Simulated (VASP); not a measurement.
A run of VASP 6.6.1 is set up as follows.

Contents of INCAR:

```
PREC = Accurate
ENCUT = 520
EDIFF = 1E-7
ISMEAR = 0
SIGMA = 0.01
LREAL = F
LASPH = T
NELM = 100
ALGO = Fast
ISIF = 2
LWAVE = F
LCHARG = F
GGA = PE
IVDW = 13
IBRION = 2
NSW = 40
EDIFFG = -0.005
```

Contents of KPOINTS:

```
Automatic mesh
0
Gamma
  1 1 1
```

Contents of POSCAR:

```
WC6O6
1.0
   15.0000000000      0.0000000000      0.0000000000
    0.0000000000     15.3000000000      0.0000000000
    0.0000000000      0.0000000000     15.6000000000
W C O
1 6 6
Direct
    0.5000000000      0.5000000000      0.5000000000
    0.6373333300      0.5000000000      0.5000000000
    0.3626666700      0.5000000000      0.5000000000
    0.5000000000      0.6346405200      0.5000000000
    0.5000000000      0.3653594800      0.5000000000
    0.5000000000      0.5000000000      0.6320512800
    0.5000000000      0.5000000000      0.3679487200
    0.7140000000      0.5000000000      0.5000000000
    0.2860000000      0.5000000000      0.5000000000
    0.5000000000      0.7098039200      0.5000000000
    0.5000000000      0.2901960800      0.5000000000
    0.5000000000      0.5000000000      0.7057692300
    0.5000000000      0.5000000000      0.2942307700
```

Potentials or basis: VASP PAW PBE potentials, release 64 (W_sv, C, O).

Run with:

```sh
$ cat potpaw_PBE.64/W_sv/POTCAR potpaw_PBE.64/C/POTCAR potpaw_PBE.64/O/POTCAR > POTCAR
$ mpirun -np 4 vasp_gam > vasp.out
```

Problem. What does it give for the gap between the frontier levels?

Solution. 3.50 eV.

Problem. Estimate the dispersion energy per atom.

Solution. -0.041 eV.

Forces on the atoms (eV/Å):
```
W    0.000  0.000  0.000
C   -0.003  0.000  0.000
C    0.003  0.000  0.000
C    0.000 -0.003  0.000
C    0.000  0.003  0.000
C    0.000  0.000 -0.003
C    0.000  0.000  0.003
O   -0.003  0.000  0.000
O    0.003  0.000  0.000
O    0.000 -0.003  0.000
O    0.000  0.003  0.000
O    0.000  0.000 -0.003
O    0.000  0.000  0.003
```

Caveat: the standard files for N, O and F lose accuracy on very short bonds; spin-orbit coupling is left out, which moves the levels of the heavy elements.

Cost: the PBE+D4 relaxation behind this (13 atoms in its input) needed 9.2 min of wall time on 4 MPI ranks of Intel Xeon Platinum 8488C (Sapphire Rapids). The host was shared with other jobs.
